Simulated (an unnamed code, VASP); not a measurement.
# Be3RuN in VASP and in the unnamed code

```
CELL_PARAMETERS angstrom
3.57964 0.00000 0.00000
0.00000 3.57964 0.00000
0.00000 0.00000 3.57964
ATOMIC_POSITIONS crystal
Ru 0.00000 0.00000 0.00000
Be 0.00000 0.50000 0.50000
Be 0.50000 0.00000 0.50000
Be 0.50000 0.50000 0.00000
N 0.50000 0.50000 0.50000
```

The cell was built by a generator and needn't be a form met in nature.

Alike in both runs: task single point; functional PBEsol; k mesh 9 × 9 × 9; non-collinear spin, spin-orbit coupling.

|  | VASP | unnamed code |
| --- | --- | --- |
| version | VASP 6.6.1 | unnamed code |
| potentials or method | VASP PAW PBE potentials, release 64 (Ru_pv, Be, N) | PAW plane waves |
| plane-wave cutoff (eV) | 520 | 420 |
| occupations | fermi-dirac, width 0.1 eV | fermi-dirac |
| valence electrons in the cell | 25 | 27 |

```csv
,VASP,unnamed code,unnamed code less VASP
pressure (GPa),-10.9,-11.2,-0.27
net moment per atom (μB),0.00,0.00,0.000
```

The two sets of potentials don't hold the same shells in valence. The unnamed code warned: «seeded_moment_not_kept».

Caveats: the PAW data sets were made with another functional, which shifts forces and pressure a little (VASP).
